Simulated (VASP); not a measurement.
# Li2ZnSn (a cell with a defect) in VASP: a series of runs, part 2 of 2

VASP 6.6.1.

### Step 4. Single point, PBE

The input, INCAR:

```
PREC     = Accurate       # precision mode
ENCUT    = 520            # plane-wave cutoff, eV
EDIFF    = 1E-7           # SCF threshold, eV
ISMEAR   = -1             # smearing method
SIGMA    = 0.05           # smearing width, eV
LREAL    = False          # projectors in reciprocal space
LASPH    = True           # aspherical terms in the spheres
NELM     = 100            # most SCF steps
ALGO     = Normal         # electronic algorithm
ISIF     = 2              # what is computed and relaxed
LWAVE    = False          # write WAVECAR
LCHARG   = False          # write CHGCAR
GGA      = PE             # functional
NBANDS   = 42             # bands
```

The input, KPOINTS:

```
regular mesh
0
Gamma
  2 4 4
```

The input, POSCAR:

```
Li2ZnSn
1.0
   -3.3174370000      6.3889370000      3.2906330000
    3.3432080000     -0.0189000000      3.3542040000
    3.3121780000      3.1857750000      0.0121290000
Li Sn Zn
4 2 2
Direct
    0.1150049929      0.3691132361      0.2104610607
    0.5923503314      0.7844671121      0.3609305362
    0.3665090476      0.0834219736      0.7707902975
    0.4844712484      0.4298476832      0.0386762521
    0.8428048225      0.6147352593      0.7906812572
    0.0305284174      1.0197944747     -0.0331869074
    0.2639164634      0.7733323851      0.4531450979
    0.6997492205      0.1772763411      0.6024495884
```

Potentials or basis: VASP PAW PBE potentials, release 64 (Li_sv, Sn_d, Zn).

Launch:

```console
$ cat potpaw_PBE.64/Li_sv/POTCAR potpaw_PBE.64/Sn_d/POTCAR potpaw_PBE.64/Zn/POTCAR > POTCAR
$ mpirun -np 1 vasp_std > vasp.out
```

OUTCAR:

```text
PREC = Accurate
   ENCUT = 520
   EDIFF = 1E-7
   ISMEAR = -1
   LREAL = False
   LASPH = True
   NELM = 100
   ISIF = 2
   GGA = PE

 ion  position               nearest neighbor table
   1  0.115  0.369  0.210-   6 2.59   6 2.85   6 2.87   5 3.10
   2  0.592  0.784  0.361-   7 2.52   4 2.56   8 2.74   8 2.83   5 2.98
   3  0.367  0.083  0.771-   8 2.52   6 2.54   7 2.58   7 2.78
   4  0.484  0.430  0.039-   2 2.56   5 2.72
   5  0.843  0.615  0.791-   8 2.71   4 2.72   8 2.94   6 2.95   2 2.98   6 3.02   8 3.07   1 3.10
                             6 3.15   7 3.19
   6  0.031  0.020  0.967-   3 2.54   1 2.59   1 2.85   1 2.87   5 2.95   5 3.02   7 3.05   5 3.15
                             7 3.29   7 3.30   8 3.35
   7  0.264  0.773  0.453-   2 2.52   3 2.58   3 2.78   6 3.05   5 3.19   6 3.29   6 3.30
   8  0.700  0.177  0.602-   3 2.52   5 2.71   2 2.74   2 2.83   5 2.94   5 3.07   6 3.35

  LATTYP: Found a triclinic cell.
 ALAT       =     4.6303747173
 B/A-ratio  =     1.0227745760
 C/A-ratio  =     1.7094323559
 COS(alpha) =     0.0046465468
 COS(beta)  =     0.2613816942
 COS(gamma) =     0.5186959283

  Lattice vectors:

 A1 = (  -0.0310300000,   3.2046750000,  -3.3420750000)
 A2 = (  -3.3432080000,   0.0189000000,  -3.3542040000)
 A3 = (  -3.3174370000,   6.3889370000,   3.2906330000)

Analysis of symmetry for initial positions (statically):
=====================================================================
 Subroutine PRICEL returns:
 Original cell was already a primitive cell.

 Routine SETGRP: Setting up the symmetry group for a
 triclinic supercell.

 Subroutine GETGRP returns: Found  1 space group operations
 (whereof  1 operations were pure point group operations)
 out of a pool of  2 trial point group operations.

The static configuration has the point symmetry C_1 .

Analysis of symmetry for dynamics (positions and initial velocities):
=====================================================================
 Subroutine PRICEL returns:
 Original cell was already a primitive cell.

 Routine SETGRP: Setting up the symmetry group for a
 triclinic supercell.

 Subroutine GETGRP returns: Found  1 space group operations
 (whereof  1 operations were pure point group operations)
 out of a pool of  2 trial point group operations.

The dynamic configuration has the point symmetry C_1 .

 Subroutine INISYM returns: Found  1 space group operations
 (whereof  1 operations are pure point group operations),
 and found     1 'primitive' translations

----------------------------------------------------------------------------------------

                                     Primitive cell

  volume of cell :     141.4238

  direct lattice vectors                    reciprocal lattice vectors
    -3.317437000  6.388937000  3.290633000    -0.075559886  0.078269489  0.075753207
     3.343208000 -0.018900000  3.354204000     0.073578300 -0.077351882  0.224360382
     3.312178000  3.185775000  0.012129000     0.151968668  0.156470314 -0.150588806

  length of vectors
     7.915312361  4.735829538  4.595631901     0.132566805  0.248464607  0.265055511

  position of ions in fractional coordinates (direct lattice)
[... 51 lines left out ...]
  0.500000  0.250000 -0.000000      2.000000
  0.000000  0.500000 -0.000000      1.000000
  0.500000  0.500000 -0.000000      1.000000
[... 12 lines left out ...]
 -0.000000  0.500000  0.500000      1.000000
  0.500000  0.500000  0.500000      1.000000
   k-points           NKPTS =     20   k-points in BZ     NKDIM =     20   number of bands    NBANDS=     42
   number of dos      NEDOS =    301   number of ions     NIONS =      8
   total plane-waves  NPLWV =  77760
   dimension x,y,z NGX =    60 NGY =   36 NGZ =   36
   dimension x,y,z NGXF=   120 NGYF=   72 NGZF=   72
   ions per type =               4   2   2
   NGX,Y,Z   is equivalent  to a cutoff of  12.60, 12.64, 13.02 a.u.
   NGXF,Y,Z  is equivalent  to a cutoff of  25.20, 25.27, 26.05 a.u.
 SYSTEM =  unknown system
   PREC   = accura    normal or accurate (medium, high low for compatibility)
   ISTART =      0    job   : 0-new  1-cont  2-samecut
   ICHARG =      2    charge: 1-file 2-atom 10-const
   ISPIN  =      1    spin polarized calculation?
   LNONCOLLINEAR =      F non collinear calculations
   LSORBIT =      F    spin-orbit coupling
   LASPH  =      T    aspherical Exc in radial PAW
   ENCUT  =  520.0 eV  38.22 Ry    6.18 a.u.  14.72  8.81  8.54*2*pi/ulx,y,z
   NELM   =    100;   NELMIN=  2; NELMDL= -5     # of ELM steps
   EDIFF  = 0.1E-06   stopping-criterion for ELM
   LREAL  =      F    real-space projection
   EDIFFG = 0.1E-05   stopping-criterion for IOM
   NSW    =      0    number of steps for IOM
   IBRION =     -1    ionic relax: 0-MD 1-quasi-New 2-CG
   NFREE  =      0    steps in history (QN), initial steepest desc. (CG)
   ISIF   =      2    stress and relaxation
   ISYM   =      2    0-nonsym 1-usesym 2-fastsym
   POTIM  = 0.5000    time-step for ionic-motion
   TEBEG  =    0.0;   TEEND  =   0.0 temperature during run
   PSTRESS=    0.0 pullay stress
   NELECT =      64.0000    total number of electrons
   NUPDOWN=      -1.0000    fix difference up-down
   EMIN   =  10.00;   EMAX   =-10.00  energy-range for DOS
   EFERMI =   0.00;   METHOD = LEGACY
   ISMEAR =    -1;   SIGMA  =   0.05  broadening in eV -4-tet -1-fermi 0-gaus
   EFERMI_NEDOS =   21; number of points for ismear=-14 and -15
   IALGO  =     38    algorithm
   IMIX   =      4    mixing-type and parameters
     AMIX     =   0.40;   BMIX     =  1.00
     AMIX_MAG =   1.60;   BMIX_MAG =  1.00
  volume/ion in A,a.u.               =      17.68       119.30
  Fermi-wavevector in a.u.,A,eV,Ry     =   1.256880  2.375160 21.493781  1.579748
  Thomas-Fermi vector in A             =   2.390567
   LORBIT       =      0    0 simple, 1 ext, 2 COOP (PROOUT), +10 PAW based schemes
   GGA     = PE    functional components
   LHFCALC =     F    Hartree Fock is set to
   AEXX    =    0.0000 exact exchange contribution
   IVDW    =     0    specifies the selected vdW correction
   LEPSILON=     F    determine dielectric tensor
   LRPA    =     F    only Hartree local field effects (RPA)
 non-spin polarized calculation
  energy-cutoff  :      520.00
  volume of cell :      141.42
 maximum number of plane-waves:      3824
 NGX is ok and might be reduce to    60
   NGX = 29   NGY = 17   NGZ = 17

 number of electron      64.0000014 magnetization

 Free energy of the ion-electron system (eV)
  ---------------------------------------------------
  ext. energy  EPLUGINS =         0.00000000
  ---------------------------------------------------
  free energy    TOTEN  =       -18.36928673 eV

  energy without entropy =      -18.34460309  energy(sigma->0) =      -18.35694491

 E-fermi :   4.6583     XC(G=0):  -9.6322

 val. band max:        4.6144772421   @ k =  -0.0000   0.2500   0.2500
 cond. band min:       4.7375228947   @ k =   0.5000   0.5000   0.5000
 fundamental gap:      0.1230456526
 Fermi energy:         4.6583215059

 k-point     1 :       0.0000    0.0000    0.0000
  band No.  band energies     occupation
      1     -42.0173      2.00000
      2     -42.0089      2.00000
      3     -41.9331      2.00000
      4     -41.4679      2.00000
      5     -17.1372      2.00000
      6     -17.0973      2.00000
[... 889 lines left out ...]
     41      11.7953      0.00000
     42      11.8638      0.00000

------------------------ aborting loop because EDIFF is reached ----------------------------------------

  FORCE on cell =-STRESS in cart. coord.  units (eV):
  Direction    XX          YY          ZZ          XY          YZ          ZX
  --------------------------------------------------------------------------------------
  -------------------------------------------------------------------------------------
  Total        2.9860410      2.5532693      2.6042846      0.1589434      0.0504864      0.1800526
  in kB       33.8285792     28.9257490     29.5036959      1.8006550      0.5719562      2.0397986
  external PRESSURE =      30.7526747 kB  Pullay stress =       0.0000000 kB

 VOLUME and BASIS-vectors are now :
 -----------------------------------------------------------------------------
  energy-cutoff  :      520.00
  volume of cell :      141.42
      direct lattice vectors                 reciprocal lattice vectors
    -3.317437000  6.388937000  3.290633000    -0.075559886  0.078269489  0.075753207
     3.343208000 -0.018900000  3.354204000     0.073578300 -0.077351882  0.224360382
     3.312178000  3.185775000  0.012129000     0.151968668  0.156470314 -0.150588806

 POSITION                                       TOTAL-FORCE (eV/Angst)
 -----------------------------------------------------------------------------------
      1.54959      1.39826      1.61907         0.295380      0.224567      0.243475
      1.85302      4.91951      4.58485        -0.426433     -0.012461      0.406229
      1.61602      4.79559      1.49521        -0.234045      0.008432      0.190745
     -0.04203      3.21035      3.03648         0.303516      0.026990     -0.138830
      1.87811      7.89194      4.84490        -0.313340      0.268379     -0.098106
      3.16716      3.27472      0.17858         0.095267     -0.432102     -0.511233
      3.21078      3.11515      3.46786         0.175599      0.120888     -0.363678
      0.26672      6.38657      2.90455         0.104055     -0.204693      0.271397
 -----------------------------------------------------------------------------------
    total drift:                               -0.002100      0.000667     -0.000195

  FREE ENERGIE OF THE ION-ELECTRON SYSTEM (eV)
  ---------------------------------------------------
  free  energy   TOTEN  =       -18.3692867344 eV

  energy  without entropy=      -18.3446030893  energy(sigma->0) =      -18.35694491
```

It took 61 s on 1 thread of Intel Xeon 6975P-C (Granite Rapids), shared host; peak memory 0.31 GiB.

What came out:

```yaml
Free_energy: -18.3693 eV
Largest_force: 0.676 eV/Å
Band_gap_on_the_k_mesh: none (metal or under the smearing width)
```

Forces on the atoms (eV/Å):
```
Li   0.295  0.225  0.243
Li  -0.426 -0.012  0.406
Li  -0.234  0.008  0.191
Li   0.304  0.027 -0.139
Sn  -0.313  0.268 -0.098
Sn   0.095 -0.432 -0.511
Zn   0.176  0.121 -0.364
Zn   0.104 -0.205  0.271
```

Caveat: the k mesh is coarse (spacing up to 0.42 Å⁻¹), so the values aren't converged; the cutoff is under 1.25 times the usual one of these potentials, so pressure, stress and relaxed cells hold a basis-set (Pulay) error.
